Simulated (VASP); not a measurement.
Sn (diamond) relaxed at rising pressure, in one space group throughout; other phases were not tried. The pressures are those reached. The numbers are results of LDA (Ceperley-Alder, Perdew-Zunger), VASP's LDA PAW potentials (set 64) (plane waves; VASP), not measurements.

```csv
P (GPa),V (Å³/atom),k-mesh
-0.03,33.957,10×10×10
5.02,31.036,10×10×10
9.94,29.140,8×8×8
19.96,26.569,8×8×8
29.95,24.831,11×11×11
```

A change of mesh leaves a small step in the series.

Fit an equation of state and predict the volume at 45.03 GPa.

Least squares on the third-order Birch-Murnaghan form, P = (3B0/2)(y⁷ − y⁵)[1 + (3/4)(B′ − 4)(y² − 1)] with y = (V0/V)^(1/3), gives V0 = 33.932 Å³/atom, B0 = 46 GPa and B′ = 4.7, and so 22.985 Å³/atom. The run gave 22.977 Å³/atom, -0.0 % from the fit.

Pressures at which the relaxation failed are left out.

The compound is Sn in the diamond structure, grey tin, stable below 13 °C at ambient pressure only. Compressed tin takes denser phases, so the diamond structure at the higher pressures here is hypothetical.
